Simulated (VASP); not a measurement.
Given:

```yaml
crystal:
  lattice:
    - [2.06500, -3.57668, 0.00000]
    - [2.06500, 3.57668, 0.00000]
    - [0.00000, 0.00000, 5.79000]
  atoms:
    - { symbol: Mn, position: [0.00000, 0.00000, 0.50000], spin: 3.6 }
    - { symbol: Mn, position: [0.00000, 0.00000, 0.00000], spin: 3.6 }
    - { symbol: Sb, position: [0.33333, 0.66667, 0.25000] }
    - { symbol: Sb, position: [0.66667, 0.33333, 0.75000] }
```

Method: PBE GGA, VASP's PBE PAW potentials (set 64) (plane waves; VASP). Numerical set-up: 400 eV cut-off, 7×7×4 Γ-centred mesh, first-order Methfessel-Paxton smearing of 0.10 eV, potentials Mn_pv Sb.

The moments were started parallel, and other spin orders were not tried in this run.

Task: Give the stress tensor in GPa (positive for a compressed cell).

Result: 
```
-3.07   0.00   0.00
 0.00  -3.07   0.00
 0.00   0.00  -4.89
```
The pressure is its mean diagonal, -3.67 GPa.

The compound is MnSb in the NiAs type structure. The cell was not relaxed at this level.
